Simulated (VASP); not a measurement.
TaTeSe, 3 atoms in the cell. The cell holds a slab with vacuum, 3 atoms: a = 4.052 Å, b = 4.052 Å, c = 32.000 Å, α = 90.00°, β = 90.00°, γ = 120.00°. The cell was built by a generator and needn't be a form met in nature.

```yaml
Program: VASP 6.6.1
Task: single point
Functional: PBE
Dispersion: D3(BJ)
Potentials_or_basis: VASP PAW PBE potentials, release 64 (Ta_pv, Se, Te)
Cutoff: 520 eV
k_mesh: 6 × 6 × 1
Occupations: gaussian, width 0.1 eV
Spin: no spin polarisation
Dipole_correction: yes
Further_INCAR_settings: ALGO = Normal; EDIFF = 1e-07; NBANDS = 18
```

Potentials or basis: VASP PAW PBE potentials, release 64 (Ta_pv, Se, Te).

Command:

```sh
$ cat potpaw_PBE.64/Ta_pv/POTCAR potpaw_PBE.64/Se/POTCAR potpaw_PBE.64/Te/POTCAR > POTCAR
$ mpirun -np 1 vasp_std > vasp.out
```

Hardware: 1 thread of Intel(R) Xeon(R) Platinum 8559C (Emerald Rapids), with other jobs on the host.

How long does it take, and how much memory?

Wall time 110 s on 1 thread of Intel(R) Xeon(R) Platinum 8559C (Emerald Rapids), on a shared host, peak memory 0.54 GiB. Counts: scf iterations 26, k points 7.
